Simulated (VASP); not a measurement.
```xyz
1
Lattice="0.0000 2.1150 2.1150 2.1150 0.0000 2.1150 2.1150 2.1150 0.0000" Properties=species:S:1:pos:R:3 pbc="T T T"
Nb     0.0000     0.0000     0.0000
```

The numbers are results of r2SCAN meta-GGA, VASP's PBE PAW potentials (set 64) (plane waves; VASP), not measurements. Numerical set-up: 400 eV cut-off, 13×13×13 Γ-centred mesh, first-order Methfessel-Paxton smearing of 0.10 eV, potentials Nb_sv.

### Question
The ions, cell shape and volume are relaxed. Predict the relaxed structure.

### Answer

```xyz
1
Lattice="0.0000 2.1042 2.1042 2.1042 0.0000 2.1042 2.1042 2.1042 0.0000" Properties=species:S:1:pos:R:3 pbc="T T T"
Nb     0.0000     0.0000     0.0000
```
Space group Fm-3m (225), at a tolerance of 0.03 Å.

### Question
How do energy and volume change from the first to the last step?

### Answer
The energy (σ→0) changes by -2.3 meV/atom and the volume by -1.5 %, in 3 ionic steps.

The structure comes from a measured Nb entry (Fm-3m) of the Crystallography Open Database, whose conditions weren't checked. It is fcc, whereas bulk niobium is bcc at ambient conditions, so the relaxed cell isn't niobium's ground state. Symmetry was kept, so distortions that lower it aren't found.
